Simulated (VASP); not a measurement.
Calculation: PBE GGA, VASP's PBE PAW potentials (set 64) (plane waves; VASP 6.6.1).

VASP input:

### KPOINTS
```
Automatic mesh
0
Gamma
4 3 4
0 0 0
```

### INCAR
```
SYSTEM = LaScO3
PREC = Accurate
ENCUT = 400
EDIFF = 1E-6
NELM = 100
ALGO = Normal
LREAL = Auto
LASPH = .TRUE.
ISMEAR = 0
SIGMA = 0.01
GGA = PE
LMAXMIX = 6
LWAVE = .FALSE.
LCHARG = .FALSE.
ISIF = 2
```

**POSCAR**
```
LaScO3
1
    5.8905830000     0.0000000000     0.0000000000
    0.0000000000     8.2237940000     0.0000000000
    0.0000000000     0.0000000000     5.7703360000
La Sc O
4 4 12
Direct
  0.9553800000   0.2500000000   0.0114600000
  0.0446200000   0.7500000000   0.9885400000
  0.5446200000   0.7500000000   0.5114600000
  0.4553800000   0.2500000000   0.4885400000
  0.5000000000   0.0000000000   0.0000000000
  0.0000000000   0.0000000000   0.5000000000
  0.0000000000   0.5000000000   0.5000000000
  0.5000000000   0.5000000000   0.0000000000
  0.5337700000   0.2500000000   0.8994800000
  0.4662300000   0.7500000000   0.1005200000
  0.9662300000   0.7500000000   0.3994800000
  0.0337700000   0.2500000000   0.6005200000
  0.2962800000   0.9464800000   0.7036200000
  0.7037200000   0.0535200000   0.2963800000
  0.2037200000   0.0535200000   0.2036200000
  0.7962800000   0.9464800000   0.7963800000
  0.7962800000   0.5535200000   0.7963800000
  0.2037200000   0.4464800000   0.2036200000
  0.7037200000   0.4464800000   0.2963800000
  0.2962800000   0.5535200000   0.7036200000
```

POTCAR, in this order: La Sc_sv O (PBE.64 set). Program: vasp_std.

Output

### OSZICAR
```
       N       E                     dE             d eps       ncg     rms          rms(c)
DAV:   1     0.276683067945E+04    0.27668E+04   -0.52839E+04  3472   0.202E+03
DAV:   2     0.767300723943E+03   -0.19995E+04   -0.18988E+04  4472   0.671E+02
DAV:   3     0.113259590751E+03   -0.65404E+03   -0.61790E+03  5544   0.363E+02
DAV:   4    -0.141412811375E+03   -0.25467E+03   -0.24188E+03  5720   0.171E+02
DAV:   5    -0.202192279546E+03   -0.60779E+02   -0.60490E+02  6552   0.757E+01    0.360E+01
DAV:   6    -0.173327157539E+03    0.28865E+02   -0.17569E+02  5640   0.603E+01    0.143E+01
DAV:   7    -0.174962808105E+03   -0.16357E+01   -0.23215E+01  6640   0.282E+01    0.810E+00
DAV:   8    -0.175075569933E+03   -0.11276E+00   -0.62843E+00  6816   0.109E+01    0.389E+00
DAV:   9    -0.174824678670E+03    0.25089E+00   -0.28624E+00  6048   0.753E+00    0.787E-01
DAV:  10    -0.174840444500E+03   -0.15766E-01   -0.41929E-01  6424   0.373E+00    0.896E-01
DAV:  11    -0.174839801695E+03    0.64280E-03   -0.59110E-02  6744   0.142E+00    0.407E-01
DAV:  12    -0.174839540865E+03    0.26083E-03   -0.26332E-02  6584   0.762E-01    0.195E-01
DAV:  13    -0.174839892686E+03   -0.35182E-03   -0.35788E-03  6832   0.370E-01    0.133E-01
DAV:  14    -0.174839869864E+03    0.22823E-04   -0.24842E-03  6240   0.224E-01    0.735E-02
DAV:  15    -0.174839844547E+03    0.25317E-04   -0.55376E-04  6712   0.135E-01    0.366E-02
DAV:  16    -0.174839846732E+03   -0.21855E-05   -0.26558E-04  6536   0.723E-02    0.241E-02
DAV:  17    -0.174839839951E+03    0.67815E-05   -0.49129E-05  6496   0.407E-02    0.949E-03
DAV:  18    -0.174839838901E+03    0.10494E-05   -0.13569E-05  5296   0.206E-02    0.361E-03
DAV:  19    -0.174839838588E+03    0.31334E-06   -0.22311E-06  2832   0.106E-02
   1 F= -.17483984E+03 E0= -.17483984E+03  d E =-.951835-124
```

**OUTCAR**
```
------------------------ aborting loop because EDIFF is reached ----------------------------------------
  FORCE on cell =-STRESS in cart. coord.  units (eV):
  Direction    XX          YY          ZZ          XY          YZ          ZX
  --------------------------------------------------------------------------------------
  Total      -15.0317675    -14.6509310    -16.2018535      0.0000000      0.0000000      0.0000000
  in kB      -86.1566944    -83.9738760    -92.8632070      0.0000000      0.0000000      0.0000000
  external PRESSURE =     -87.6645925 kB  Pullay stress =       0.0000000 kB
  volume of cell :      279.53
      direct lattice vectors                 reciprocal lattice vectors
     5.890583000  0.000000000  0.000000000     0.169762484  0.000000000  0.000000000
     0.000000000  8.223794000  0.000000000     0.000000000  0.121598377  0.000000000
     0.000000000  0.000000000  5.770336000     0.000000000  0.000000000  0.173300134
  FREE ENERGIE OF THE ION-ELECTRON SYSTEM (eV)
  ---------------------------------------------------
  free  energy   TOTEN  =      -174.8398385879 eV

  energy  without entropy=     -174.8398385879  energy(sigma->0) =     -174.83983859
```
(Selected blocks of OUTCAR.)

At this cut-off the stress carries a Pulay error, which pulls relaxed volumes low.

The structure comes from a computed database's LaScO3 entry; how it stands against other phases isn't given here. The cell was not relaxed at this level.
